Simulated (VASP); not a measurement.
Level of theory: RPBE GGA, VASP's PBE PAW potentials (set 64) (plane waves; VASP).

VASP input:

File KPOINTS:
```
Automatic mesh
0
Gamma
17 17 17
0 0 0
```

POSCAR:
```
VN
1
   -0.0000000000     2.0730426379     2.0730426379
    2.0730426379     0.0000000000     2.0730426379
    2.0730426379     2.0730426379    -0.0000000000
V N
1 1
Direct
  0.0000000000   0.0000000000   0.0000000000
  0.5000000000   0.5000000000   0.5000000000
```

**INCAR**
```
SYSTEM  =  VN
PREC  =  Accurate; ENCUT  =  520; LREAL  =  .FALSE.
LASPH  =  .TRUE.
EDIFF  =  1E-7; NELM  =  100; ALGO  =  Normal
LMAXMIX  =  4
ISMEAR  =  -5
GGA  =  RP
ISIF  =  2
LWAVE  =  .FALSE.; LCHARG  =  .TRUE.; LORBIT  =  11
NEDOS  =  601
```

POTCAR, in this order: V_sv N (PBE.64 set). Program: vasp_std.

The run wrote:

OSZICAR:
```
       N       E                     dE             d eps       ncg     rms          rms(c)
DAV:   1     0.148879011521E+03    0.14888E+03   -0.10067E+04  4290   0.157E+03
DAV:   2    -0.157349210832E+02   -0.16461E+03   -0.15998E+03  4635   0.423E+02
DAV:   3    -0.234565209223E+02   -0.77216E+01   -0.76495E+01  4655   0.936E+01
DAV:   4    -0.235817995178E+02   -0.12528E+00   -0.12489E+00  4995   0.110E+01
DAV:   5    -0.235831341004E+02   -0.13346E-02   -0.13393E-02  4745   0.110E+00    0.287E+01
DAV:   6    -0.194655362909E+02    0.41176E+01   -0.33008E+01  5436   0.726E+01    0.100E+01
DAV:   7    -0.184310794432E+02    0.10345E+01   -0.88919E+00  5025   0.373E+01    0.923E+00
DAV:   8    -0.182966005781E+02    0.13448E+00   -0.79864E-01  4673   0.134E+01    0.128E+00
DAV:   9    -0.182818827883E+02    0.14718E-01   -0.44340E-02  4571   0.303E+00    0.368E-01
DAV:  10    -0.182807190437E+02    0.11637E-02   -0.50654E-03  5772   0.941E-01    0.314E-01
DAV:  11    -0.182805137553E+02    0.20529E-03   -0.26523E-03  4325   0.687E-01    0.176E-01
DAV:  12    -0.182804356662E+02    0.78089E-04   -0.30470E-04  4325   0.254E-01    0.294E-02
DAV:  13    -0.182804390578E+02   -0.33916E-05   -0.18746E-05  4690   0.491E-02    0.141E-02
DAV:  14    -0.182804384247E+02    0.63309E-06   -0.26986E-06  4335   0.217E-02    0.997E-04
DAV:  15    -0.182804384465E+02   -0.21822E-07   -0.29184E-08  2155   0.249E-03
   1 F= -.18280438E+02 E0= -.18280438E+02  d E =0.000000E+00
```

File OUTCAR:
```
------------------------ aborting loop because EDIFF is reached ----------------------------------------
  FORCE on cell =-STRESS in cart. coord.  units (eV):
  Direction    XX          YY          ZZ          XY          YZ          ZX
  --------------------------------------------------------------------------------------
  Total       -0.0050231     -0.0050231     -0.0050231      0.0000000     -0.0000000     -0.0000000
  in kB       -0.4516741     -0.4516741     -0.4516741      0.0000000     -0.0000000     -0.0000000
  external PRESSURE =      -0.4516741 kB  Pullay stress =       0.0000000 kB
  volume of cell :       17.82
      direct lattice vectors                 reciprocal lattice vectors
     0.000000000  2.073042638  2.073042638    -0.241191373  0.241191373  0.241191373
     2.073042638  0.000000000  2.073042638     0.241191373 -0.241191373  0.241191373
     2.073042638  2.073042638  0.000000000     0.241191373  0.241191373 -0.241191373
  FREE ENERGIE OF THE ION-ELECTRON SYSTEM (eV)
  ---------------------------------------------------
  free  energy   TOTEN  =       -18.2804384465 eV

  energy  without entropy=      -18.2804384465  energy(sigma->0) =      -18.28043845

 total charge

# of ion       s       p       d       tot
------------------------------------------
    1        2.232   6.267   3.116  11.615
    2        1.251   2.503   0.000   3.754
--------------------------------------------------
tot          3.483   8.770   3.116  15.369
```
(Selected blocks of OUTCAR.)

OUTCAR:
```
 val. band max:       11.8074569218   @ k =  -0.1176   0.1765   0.0588

 cond. band min:      11.7673341148   @ k =   0.0588   0.0000   0.0000


 Fermi energy:        11.7934297863

 k-point     1 :       0.0000    0.0000    0.0000
  band No.  band energies     occupation
      1     -53.7677      2.00000
      2     -27.3384      2.00000
      3     -27.3384      2.00000
      4     -27.3384      2.00000
      5      -6.0884      2.00000
      6       9.6203      2.00000
      7       9.6203      2.00000
      8       9.6203      2.00000
      9      10.3263      2.00000
     10      10.3263      2.00000
     11      10.3263      2.00000
     12      11.3646      2.00000
     13      11.3646      2.70295

 k-point     2 :       0.0588    0.0000    0.0000
  band No.  band energies     occupation
      1     -53.7655      2.00000
      2     -27.3542      2.00000
      3     -27.3398      2.00000
      4     -27.3398      2.00000
      5      -6.0197      2.00000
      6       9.0895      2.00000
      7       9.2017      2.00000
      8       9.2017      2.00000
      9      10.4462      2.00000
     10      10.4462      2.00000
     11      10.6563      2.00000
     12      11.7673      1.28033
     13      11.7673      0.35107

 k-point     3 :       0.1176    0.0000    0.0000
  band No.  band energies     occupation
      1     -53.7591      2.00000
      2     -27.3996      2.00000
      3     -27.3440      2.00000
      4     -27.3440      2.00000
      5      -5.8187      2.00000
      6       8.1630      2.00000
      7       8.4929      2.00000
      8       8.4929      2.00000
      9      10.6420      2.00000
     10      10.6420      2.00000
     11      11.0509      2.00000
     12      12.5832     -0.02268
     13      12.5832     -0.00010

 k-point     4 :       0.1765    0.0000    0.0000
  band No.  band energies     occupation
      1     -53.7493      2.00000
      2     -27.4677      2.00000
      3     -27.3505      2.00000
...
```

For a metal the tetrahedron method with Blöchl corrections gives inexact stress and forces.

The compound is VN in the rock salt structure, which distorts at low temperature. It was relaxed first. The run is not spin-polarised, so no magnetic state was tried. VASP warned that the highest band is occupied, so more bands are needed.
